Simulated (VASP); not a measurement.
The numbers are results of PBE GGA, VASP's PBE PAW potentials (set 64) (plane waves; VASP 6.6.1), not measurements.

Input for VASP

File POSCAR:
```
AuZn
1
    3.1545170000     0.0000000000     0.0000000000
    0.0000000000     3.0999130000     0.0000000000
    0.0000000000     0.0000000000     3.1546490000
Zn Au
1 1
Direct
  0.5000000000   0.5000000000   0.5000000000
  0.0200470000   0.0000000000   0.0000000000
```

File KPOINTS:
```
Automatic
0
gamma
10 11 10
```

### INCAR
```
ALGO = Normal
EDIFF = 1E-6
ENCUT = 400
GGA = PE
ISIF = 2
ISMEAR = 1
LASPH = T
LCHARG = F
LMAXMIX = 6
LREAL = F
LWAVE = F
NELM = 100
PREC = Accurate
SIGMA = 0.1
SYSTEM = AuZn
```

POTCAR, in this order: Zn Au (PBE.64 set). Program: vasp_std.

Unless said otherwise, spin-orbit coupling is left out, though it shifts the bands of the heavy elements here.

Task: What does the run give for the energy per atom (σ→0), pressure, largest force, band gap (on the k-mesh)?

Result: 
```yaml
energy per atom (σ→0): -2.356 eV/atom
band gap (on the k-mesh): none (metal, semimetal or under 0.01 eV)
pressure: 6.24 GPa
largest_force: 0.261 eV/Å
```

### OSZICAR
```
...
DAV:   5    -0.517362085651E+01   -0.22916E-03   -0.22916E-03  8209   0.465E-01    0.885E+00
DAV:   6    -0.474704799647E+01    0.42657E+00   -0.14444E+00  6634   0.143E+01    0.558E+00
DAV:   7    -0.471998439970E+01    0.27064E-01   -0.37385E-02  8760   0.432E+00    0.292E+00
DAV:   8    -0.471171871140E+01    0.82657E-02   -0.94677E-03  7629   0.114E+00    0.139E-01
DAV:   9    -0.471173421001E+01   -0.15499E-04   -0.32971E-04  7473   0.257E-01    0.706E-02
DAV:  10    -0.471174529191E+01   -0.11082E-04   -0.40253E-05  8111   0.100E-01    0.169E-02
DAV:  11    -0.471174574834E+01   -0.45643E-06   -0.81603E-06  7327   0.665E-02
   1 F= -.47117457E+01 E0= -.47117123E+01  d E =-.100473E-03
```

The compound is AuZn in the CsCl type structure. The cell was not relaxed at this level, atoms are displaced from their ideal sites. The electron count is odd and the run is not spin-polarised, which forces a metal.
